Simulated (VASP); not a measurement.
# Adsorption sites of OH on W(100), part 2 of 6

Where does OH sit on W(100), and how strongly does it bind?

VASP 6.6.1, plane waves and PAW; the level of theory is named at each step.

So far. Step 3 (The bulk reference, job self-consistent run, k-mesh …): The run ends at a pressure of -0.17 GPa.

### Step 4. Relaxing the slab

Level of this step: RPBE; plane waves and PAW (W) (VASP).

System of this step: W(100). The cell holds 16 atoms: 16 W. Its edges and angles: a = 6.367 Å, b = 6.367 Å, c = 19.776 Å, α = 90.0°, β = 90.0°, γ = 90.0°. It derives from W. 4 layers of bcc W, cut at this functional's lattice. Vacuum lies along c.

The free atoms relax, while those held by selective dynamics keep their cut positions.

Input file INCAR:

```
SYSTEM = W
PREC = Normal
ENCUT = 440
EDIFF = 1E-05
NELM = 120
ISMEAR = 1
SIGMA = 0.15
LREAL = Auto
ALGO = Fast
GGA = RP
NBANDS = 64
LASPH = .TRUE.
LORBIT = 11
LWAVE = .FALSE.
LCHARG = .FALSE.
KPAR = 2
NCORE = 2
IBRION = 2
NSW = 40
ISIF = 2
EDIFFG = -0.03
POTIM = 0.4
MAXMIX = 40
IDIPOL = 3
LDIPOL = .TRUE.
DIPOL = 0.5 0.5 0.5
```

Input file POSCAR:

```
W
1.0
    6.3674377388      0.0000000000      0.0000000000
    0.0000000000      6.3674377388      0.0000000000
    0.0000000000      0.0000000000     19.7755783041
W
16
Selective dynamics
Direct
    0.2500000000      0.2500000000      0.3792556600  F F F
    0.7500000000      0.2500000000      0.3792556600  F F F
    0.2500000000      0.7500000000      0.3792556600  F F F
    0.7500000000      0.7500000000      0.3792556600  F F F
    0.0000000000      0.0000000000      0.4597518900  F F F
    0.5000000000      0.0000000000      0.4597518900  F F F
    0.0000000000      0.5000000000      0.4597518900  F F F
    0.5000000000      0.5000000000      0.4597518900  F F F
    0.2500000000      0.2500000000      0.5402481100  T T T
    0.7500000000      0.2500000000      0.5402481100  T T T
    0.2500000000      0.7500000000      0.5402481100  T T T
    0.7500000000      0.7500000000      0.5402481100  T T T
    0.0000000000      0.0000000000      0.6207443400  T T T
    0.5000000000      0.0000000000      0.6207443400  T T T
    0.0000000000      0.5000000000      0.6207443400  T T T
    0.5000000000      0.5000000000      0.6207443400  T T T
```

Input file KPOINTS:

```
Automatic mesh
0
Gamma
4 4 1
0 0 0
```

PAW data sets: W (PBE family, release 64).

The run is started by

```console
$ mpirun -np 4 vasp_std
```

The program printed:

```text
[banner, memory and clock lines left out]
running    4 mpi-ranks, on    1 nodes
 distrk:  each k-point on    2 cores,    2 groups
 distr:  one band on    2 cores,    1 groups

 POSCAR found type information on POSCAR W
 POSCAR found :  1 types and      16 ions
 [... a notice as in an earlier step ...]

 LDA part: xc-table for (Slater+PW92), standard interpolation
 POSCAR, INCAR and KPOINTS ok, starting setup
 FFT: planning ... GRIDC
 FFT: planning ... GRID_SOFT
 FFT: planning ... GRID
 WAVECAR not read
 entering main loop
       N       E                     dE             d eps       ncg     rms          rms(c)
DAV:   1     0.445210935833E+03    0.44521E+03   -0.31046E+04   768   0.102E+03
DAV:   2    -0.118006324094E+03   -0.56322E+03   -0.52590E+03  1120   0.221E+02
DAV:   3    -0.188754501635E+03   -0.70748E+02   -0.66680E+02   928   0.769E+01
DAV:   4    -0.195155994514E+03   -0.64015E+01   -0.62071E+01  1272   0.189E+01
DAV:   5    -0.195390672299E+03   -0.23468E+00   -0.23239E+00  1232   0.392E+00    0.630E+01
RMM:   6    -0.186224113353E+03    0.91666E+01   -0.99015E+01   902   0.209E+01    0.320E+01
RMM:   7    -0.188648079652E+03   -0.24240E+01   -0.10164E+02   906   0.259E+01    0.191E+01
RMM:   8    -0.177635415119E+03    0.11013E+02   -0.19607E+01   802   0.144E+01    0.459E+00
RMM:   9    -0.178401659350E+03   -0.76624E+00   -0.98095E+00   976   0.636E+00    0.424E+00
RMM:  10    -0.178220570622E+03    0.18109E+00   -0.28222E+00  1049   0.328E+00    0.217E+00
RMM:  11    -0.178176657386E+03    0.43913E-01   -0.27551E-01   946   0.137E+00    0.140E+00
RMM:  12    -0.178146066544E+03    0.30591E-01   -0.94211E-02   918   0.733E-01    0.906E-01
RMM:  13    -0.178141797317E+03    0.42692E-02   -0.44500E-02  1069   0.396E-01    0.566E-01
RMM:  14    -0.178136608960E+03    0.51884E-02   -0.14621E-02  1051   0.225E-01    0.430E-01
RMM:  15    -0.178131491370E+03    0.51176E-02   -0.15134E-02   993   0.220E-01    0.224E-01
RMM:  16    -0.178131043724E+03    0.44765E-03   -0.46548E-03  1092   0.124E-01    0.110E-01
RMM:  17    -0.178131013180E+03    0.30544E-04   -0.10489E-03  1017   0.603E-02    0.537E-02
RMM:  18    -0.178131306679E+03   -0.29350E-03   -0.58844E-04  1034   0.431E-02    0.130E-02
RMM:  19    -0.178131358925E+03   -0.52245E-04   -0.18103E-04   846   0.219E-02    0.111E-02
RMM:  20    -0.178131419268E+03   -0.60343E-04   -0.37052E-05   516   0.131E-02    0.126E-02
RMM:  21    -0.178131443239E+03   -0.23972E-04   -0.11498E-05   473   0.856E-03    0.889E-03
RMM:  22    -0.178131459673E+03   -0.16434E-04   -0.86709E-06   470   0.782E-03    0.721E-03
RMM:  23    -0.178131492091E+03   -0.32418E-04   -0.76389E-06   451   0.600E-03    0.245E-03
RMM:  24    -0.178131508793E+03   -0.16702E-04   -0.53359E-06   420   0.505E-03    0.839E-04
RMM:  25    -0.178131511520E+03   -0.27274E-05   -0.26827E-06   355   0.401E-03
   1 F= -.17813151E+03 E0= -.17814364E+03  d E =-.178132E+03
 curvature:   0.00 expect dE= 0.000E+00 dE for cont linesearch  0.000E+00
 trial: gam= 0.00000 g(F)=  0.922E+00 g(S)=  0.000E+00 ort = 0.000E+00 (trialstep = 0.100E+01)
 search vector abs. value=  0.922E+00
 bond charge predicted
       N       E                     dE             d eps       ncg     rms          rms(c)
DAV:   1    -0.178707144221E+03   -0.57564E+00   -0.93812E+01   768   0.300E+01    0.257E+00
RMM:   2    -0.178808221248E+03   -0.10108E+00   -0.12899E+00   776   0.404E+00    0.245E+00
RMM:   3    -0.178843289961E+03   -0.35069E-01   -0.61032E-01   978   0.168E+00    0.304E+00
RMM:   4    -0.178774485800E+03    0.68804E-01   -0.28841E-01   863   0.137E+00    0.243E+00
RMM:   5    -0.178799952719E+03   -0.25467E-01   -0.15820E-01   933   0.863E-01    0.138E+00
RMM:   6    -0.178832035035E+03   -0.32082E-01   -0.66267E-02   935   0.552E-01    0.126E+00
RMM:   7    -0.178827098342E+03    0.49367E-02   -0.20455E-02   914   0.354E-01    0.989E-01
RMM:   8    -0.178816194388E+03    0.10904E-01   -0.15780E-02   927   0.270E-01    0.735E-01
RMM:   9    -0.178811523217E+03    0.46712E-02   -0.12064E-02  1018   0.203E-01    0.530E-01
RMM:  10    -0.178808422743E+03    0.31005E-02   -0.15351E-02  1037   0.218E-01    0.249E-01
RMM:  11    -0.178808200382E+03    0.22236E-03   -0.33998E-03  1061   0.111E-01    0.176E-01
RMM:  12    -0.178808152169E+03    0.48213E-04   -0.12527E-03   967   0.750E-02    0.943E-02
RMM:  13    -0.178808170289E+03   -0.18120E-04   -0.13770E-03  1046   0.651E-02    0.213E-02
RMM:  14    -0.178808198057E+03   -0.27768E-04   -0.26860E-04   964   0.296E-02    0.147E-02
RMM:  15    -0.178808227775E+03   -0.29718E-04   -0.81168E-05   699   0.176E-02    0.126E-02
RMM:  16    -0.178808239862E+03   -0.12087E-04   -0.15965E-05   476   0.105E-02    0.122E-02
RMM:  17    -0.178808243908E+03   -0.40464E-05   -0.72868E-06   468   0.803E-03
   2 F= -.17880824E+03 E0= -.17882044E+03  d E =-.676732E+00
[... from here on, the cycles between the ionic steps are left out ...]
   3 F= -.17891338E+03 E0= -.17891220E+03  d E =-.781867E+00
   4 F= -.17891500E+03 E0= -.17891569E+03  d E =-.783484E+00
   5 F= -.17891468E+03 E0= -.17891451E+03  d E =-.783166E+00
   6 F= -.17892134E+03 E0= -.17892060E+03  d E =-.666751E-02
   7 F= -.17893254E+03 E0= -.17893009E+03  d E =-.178626E-01
   8 F= -.17893317E+03 E0= -.17893021E+03  d E =-.184910E-01
   9 F= -.17893371E+03 E0= -.17893293E+03  d E =-.541910E-03
 trial-energy change:   -0.000542  1 .order   -0.000510   -0.003621    0.002601
 step:   1.1511(harm=  1.1511)  dis= 0.00247  next Energy=  -178.934222 (dE=-0.105E-02)
 bond charge predicted
       N       E                     dE             d eps       ncg     rms          rms(c)
DAV:   1    -0.178934118677E+03   -0.41603E-03   -0.12752E-01   832   0.110E+00    0.889E-02
RMM:   2    -0.178934153828E+03   -0.35151E-04   -0.14671E-03   831   0.152E-01    0.985E-03
RMM:   3    -0.178934220373E+03   -0.66546E-04   -0.64050E-04   977   0.503E-02    0.826E-03
RMM:   4    -0.178934228210E+03   -0.78362E-05   -0.80409E-05   648   0.210E-02
  10 F= -.17893423E+03 E0= -.17893253E+03  d E =-.106010E-02
 curvature:  -0.58 expect dE=-0.561E-05 dE for cont linesearch -0.549E-05
 trial: gam=-0.06714 g(F)=  0.961E-05 g(S)=  0.000E+00 ort = 0.132E-03 (trialstep = 0.181E+01)
 search vector abs. value=  0.235E-06
 reached required accuracy - stopping structural energy minimisation
```

Wall time 5.7 min (4 MPI ranks of Intel Xeon Platinum 8259CL at 2.50GHz (Skylake/Cascade Lake), shared host); peak memory 1.3 GiB.

OUTCAR, selected parts (step 4):

```text
  LATTYP: Found a simple tetragonal cell.
 ALAT       =     6.3674377388
 C/A-ratio  =     3.1057356374

 Subroutine GETGRP returns: Found 16 space group operations
 (whereof  8 operations were pure point group operations)

The static configuration has the point symmetry C_4v.
 The point group associated with its full space group is D_4h.

 Found      6 irreducible k-points:

   k-points           NKPTS =      6   k-points in BZ     NKDIM =      6   number of bands    NBANDS=     64

   dimension x,y,z NGX =    36 NGY =   36 NGZ =  108
   dimension x,y,z NGXF=    72 NGYF=   72 NGZF=  216

   ENCUT  =  440.0 eV  32.34 Ry    5.69 a.u.  10.89 10.89 33.82*2*pi/ulx,y,z

   NELECT =      96.0000    total number of electrons

 dipolmoment           0.000000      0.000000     -0.014864 electrons x Angstroem

 E-fermi :  -0.2134

 k-point     1 :       0.0000    0.0000    0.0000
  band No.  band energies     occupation
    ...
     44      -0.4797      2.03079
     45      -0.4797      2.03079
     46      -0.3441      2.01219
     47      -0.3441      2.01219
     48      -0.2803      1.67834
     49       0.1272     -0.00607
     50       0.1272     -0.00606
     51       0.6342     -0.00000
     52       0.8222     -0.00000
     53       0.8222     -0.00000
    ...

 k-point     2 :       0.2500    0.0000    0.0000
  band No.  band energies     occupation
    ...
     43      -0.5520      2.00638
     44      -0.4062      2.06988
     45      -0.3525      2.03179
     46      -0.2634      1.53150
     47      -0.1949      0.79306
     48      -0.1095      0.08560
     49      -0.0273     -0.07084
     50       0.1375     -0.00461
     51       0.1927     -0.00087
     52       0.1966     -0.00077
    ...

  Total      -24.5603360    -24.5603360    -13.4443882      0.0000000     -0.0000000      0.0000000
  in kB      -49.0779349    -49.0779349    -26.8653820      0.0000000     -0.0000000      0.0000000
  external PRESSURE =     -41.6737506 kB  Pullay stress =       0.0000000 kB

  energy-cutoff  :      440.00
  volume of cell :      801.79
      direct lattice vectors                 reciprocal lattice vectors
     6.367437739  0.000000000  0.000000000     0.157049042  0.000000000  0.000000000
     0.000000000  6.367437739  0.000000000     0.000000000  0.157049042  0.000000000
     0.000000000  0.000000000 19.775578304     0.000000000  0.000000000  0.050567421

 POSITION                                       TOTAL-FORCE (eV/Angst)
 -----------------------------------------------------------------------------------
      1.59186      1.59186      7.50000        -0.000000      0.000000      2.119385
      4.77558      1.59186      7.50000         0.000000      0.000000      2.119385
      1.59186      4.77558      7.50000        -0.000000     -0.000000      2.119385
      4.77558      4.77558      7.50000        -0.000000     -0.000000      2.119385
      0.00000      0.00000      9.09186         0.000000      0.000000     -2.118190
      3.18372      0.00000      9.09186        -0.000000     -0.000000     -2.118190
      0.00000      3.18372      9.09186         0.000000      0.000000     -2.118190
      3.18372      3.18372      9.09186         0.000000      0.000000     -2.118190
      1.59186      1.59186     10.76155        -0.000000      0.000000     -0.006143
      4.77558      1.59186     10.76155        -0.000000      0.000000     -0.006143
      1.59186      4.77558     10.76155         0.000000     -0.000000     -0.006143
      4.77558      4.77558     10.76155        -0.000000     -0.000000     -0.006143
      0.00000      6.36744     12.14336         0.000000      0.000000      0.004948
      3.18372      0.00000     12.14336         0.000000     -0.000000      0.004948
      0.00000      3.18372     12.14336         0.000000     -0.000000      0.004948
      3.18372      3.18372     12.14336         0.000000      0.000000      0.004948
 -----------------------------------------------------------------------------------
    total drift:                                0.000000      0.000000      0.020883

  FREE ENERGIE OF THE ION-ELECTRON SYSTEM (eV)
  ---------------------------------------------------
  free  energy   TOTEN  =      -178.9342282096 eV

  energy  without entropy=     -178.9291305167  energy(sigma->0) =     -178.93252898

 vacuum level on the upper side and lower side of the slab         3.676         3.777

 total charge
# of ion       s       p       d       tot
------------------------------------------
    1        0.627   0.370   3.955   4.952
    2        0.627   0.370   3.955   4.952
    3        0.627   0.370   3.955   4.952
    4        0.627   0.370   3.955   4.952
    5        0.672   0.659   4.043   5.373
    6        0.672   0.659   4.043   5.373
    7        0.672   0.659   4.043   5.373
    8        0.672   0.659   4.043   5.373
    9        0.706   0.686   4.179   5.572
   10        0.706   0.686   4.179   5.572
   11        0.706   0.686   4.179   5.572
   12        0.706   0.686   4.179   5.572
   13        0.671   0.433   4.110   5.214
   14        0.671   0.433   4.110   5.214
   15        0.671   0.433   4.110   5.214
   16        0.671   0.433   4.110   5.214
--------------------------------------------------
tot         10.703   8.589  65.148  84.440

[... 1 part as in an earlier step ...]

[... 7 further parts left out ...]
```

The run keeps the 8 symmetry operations of its start, so it cannot find a distortion of lower symmetry.

Relaxation path:

| step | energy less that of the first step (eV) | largest force (eV/Å) |
| --- | --- | --- |
| 1 | 0.0000 | 1.8052 |
| 2 | -0.6767 | 0.8268 |
| 3 | -0.7819 | 0.2428 |
| 4 | -0.7835 | 0.1563 |
| 5 | -0.7832 | 0.1885 |
| 6 | -0.7898 | 0.1688 |
| 7 | -0.8010 | 0.1057 |
| 8 | -0.8017 | 0.0866 |
| 9 | -0.8022 | 0.0628 |
| 10 | -0.8027 | 0.0061 |

The atoms that moved most (Å):

| atom | dx | dy | dz | length |
| --- | --- | --- | --- | --- |
| W13 | 0.000 | 0.000 | -0.132 | 0.132 |
| W14 | 0.000 | 0.000 | -0.132 | 0.132 |
| W15 | 0.000 | 0.000 | -0.132 | 0.132 |
| W16 | 0.000 | 0.000 | -0.132 | 0.132 |
| W9 | 0.000 | 0.000 | 0.078 | 0.078 |
| W10 | 0.000 | 0.000 | 0.078 | 0.078 |
| W11 | 0.000 | 0.000 | 0.078 | 0.078 |
| W12 | 0.000 | 0.000 | 0.078 | 0.078 |

The relaxed structure:

```cif
data_structure
_symmetry_space_group_name_H-M 'P 1'
_symmetry_Int_Tables_number 1
_cell_length_a 6.3674
_cell_length_b 6.3674
_cell_length_c 19.7756
_cell_angle_alpha 90.000
_cell_angle_beta 90.000
_cell_angle_gamma 90.000
_cell_volume 801.79
loop_
_atom_site_label
_atom_site_type_symbol
_atom_site_fract_x
_atom_site_fract_y
_atom_site_fract_z
_atom_site_occupancy
W1 W 0.25000 0.25000 0.37926 1
W2 W 0.75000 0.25000 0.37926 1
W3 W 0.25000 0.75000 0.37926 1
W4 W 0.75000 0.75000 0.37926 1
W5 W 0.00000 0.00000 0.45975 1
W6 W 0.50000 0.00000 0.45975 1
W7 W 0.00000 0.50000 0.45975 1
W8 W 0.50000 0.50000 0.45975 1
W9 W 0.25000 0.25000 0.54418 1
W10 W 0.75000 0.25000 0.54418 1
W11 W 0.25000 0.75000 0.54418 1
W12 W 0.75000 0.75000 0.54418 1
W13 W 0.00000 0.00000 0.61406 1
W14 W 0.50000 0.00000 0.61406 1
W15 W 0.00000 0.50000 0.61406 1
W16 W 0.50000 0.50000 0.61406 1
```

Numbers from this step:

```yaml
electronic_cycles: 95
electrons: 96
free_energy_toten: -178.9342 eV
energy_at_zero_smearing: -178.9325 eV
fermi_energy: -0.2134 eV
dipole_moment: 0, 0, -0.01486 e·Å
```

The run ended after 10 ionic steps, 0.803 eV below its first step, once the forces on the free atoms met EDIFFG = -0.03.

(Continued in part 3 of 6.)

[Lines on the potential files, build, host, timing and source positions are cut from VASP's logs without a mark.]

[Logs are printed without paths, hosts, clocks, repeated set-up lines and the standing remarks that a program may print on its own settings, such as how far it seeks lower states.]

[Hosts, paths, dates, database ids (printed as entryN), source tags and the programs' standing remarks are cut or masked in the printed files.]

[Runs that stopped without an error message from VASP are left out.]

[In band tables of VASP the shares of atoms and orbitals are scaled to a sum of 1 inside the atoms' spheres.]
